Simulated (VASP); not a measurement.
All values below come from PBEsol GGA, VASP's PBE PAW potentials (set 64) (plane waves; VASP).

VASP ran on this input.

### INCAR
```
! general
SYSTEM  = PRu
PREC    = Accurate
ENCUT   = 300
LREAL   = .False.   ! projection in real space or not
LASPH   = .True.   ! aspherical one-centre terms

! electronic loop
EDIFF   = 1E-6   ! SCF stop (eV)
NELM    = 100   ! most electronic steps
ALGO    = Normal   ! blocked Davidson
LMAXMIX = 4

! smearing
ISMEAR  = -1   ! Fermi-Dirac
SIGMA   = 0.1

! functional
GGA     = PS

! ions
ISIF    = 2   ! forces and stress, cell fixed

! output
LWAVE   = .False.
LCHARG  = .False.
```

### KPOINTS
```
K-points
0
Gamma
3 5 3
0 0 0
```

**POSCAR**
```
PRu
1
    5.5333900000     0.0000000000     0.0000000000
    0.0000000000     3.1849300000     0.0000000000
    0.0000000000     0.0000000000     6.1312600000
P Ru
4 4
Direct
  0.6897100000   0.2500000000   0.0658600000
  0.3102900000   0.7500000000   0.9341400000
  0.8102900000   0.7500000000   0.5658600000
  0.1897100000   0.2500000000   0.4341400000
  0.4860600000   0.2500000000   0.7071200000
  0.5139400000   0.7500000000   0.2928800000
  0.0139400000   0.7500000000   0.2071200000
  0.9860600000   0.2500000000   0.7928800000
```

POTCAR, in this order: P Ru_pv (PBE.64 set). Program: vasp_std.

Output of the run:

**OSZICAR**
```
       N       E                     dE             d eps       ncg     rms          rms(c)
DAV:   1     0.562776189661E+03    0.56278E+03   -0.32804E+04  1264   0.115E+03
DAV:   2    -0.367605035855E+02   -0.59954E+03   -0.58139E+03  1185   0.388E+02
DAV:   3    -0.706750804751E+02   -0.33915E+02   -0.33167E+02  1358   0.821E+01
DAV:   4    -0.714342692075E+02   -0.75919E+00   -0.75561E+00  1328   0.113E+01
DAV:   5    -0.714487332279E+02   -0.14464E-01   -0.14455E-01  1375   0.157E+00    0.366E+01
DAV:   6    -0.693941378881E+02    0.20546E+01   -0.19407E+01  1231   0.245E+01    0.107E+01
DAV:   7    -0.689948561615E+02    0.39928E+00   -0.37774E+00  1203   0.111E+01    0.990E+00
DAV:   8    -0.688639540077E+02    0.13090E+00   -0.51915E-01  1193   0.411E+00    0.108E+00
DAV:   9    -0.688597919271E+02    0.41621E-02   -0.36298E-02  1318   0.808E-01    0.594E-01
DAV:  10    -0.688596203788E+02    0.17155E-03   -0.40160E-03  1233   0.394E-01    0.153E-01
DAV:  11    -0.688593796014E+02    0.24078E-03   -0.12729E-03  1262   0.190E-01    0.413E-02
DAV:  12    -0.688593833250E+02   -0.37236E-05   -0.56968E-05  1238   0.354E-02    0.265E-02
DAV:  13    -0.688593787891E+02    0.45359E-05   -0.13199E-05  1251   0.224E-02    0.837E-03
DAV:  14    -0.688593781814E+02    0.60769E-06   -0.24910E-06   908   0.897E-03
   1 F= -.68859378E+02 E0= -.68795888E+02  d E =-.126980E+00
```

**OUTCAR**
```
------------------------ aborting loop because EDIFF is reached ----------------------------------------
  FORCE on cell =-STRESS in cart. coord.  units (eV):
  Direction    XX          YY          ZZ          XY          YZ          ZX
  --------------------------------------------------------------------------------------
  Total       -3.7686693     -3.3363086     -2.7377465     -0.0000000      0.0000000      0.0000000
  in kB      -55.8801690    -49.4693142    -40.5940999     -0.0000000      0.0000000      0.0000000
  external PRESSURE =     -48.6478610 kB  Pullay stress =       0.0000000 kB
  volume of cell :      108.05
      direct lattice vectors                 reciprocal lattice vectors
     5.533390000  0.000000000  0.000000000     0.180721041  0.000000000  0.000000000
     0.000000000  3.184930000  0.000000000     0.000000000  0.313978643  0.000000000
     0.000000000  0.000000000  6.131260000     0.000000000  0.000000000  0.163098613
  FREE ENERGIE OF THE ION-ELECTRON SYSTEM (eV)
  ---------------------------------------------------
  free  energy   TOTEN  =       -68.8593781814 eV

  energy  without entropy=      -68.7323983468  energy(sigma->0) =      -68.79588826
```
(Selected blocks of OUTCAR.)

At this cut-off the stress carries a Pulay error, which pulls relaxed volumes low.

The structure comes from a computed database's PRu entry (Pnma); how it stands against other phases isn't given here. The cell was not relaxed at this level. The k-mesh is coarse (spacing up to 0.39 per Å, 2π included), so the numbers may not be converged in it.
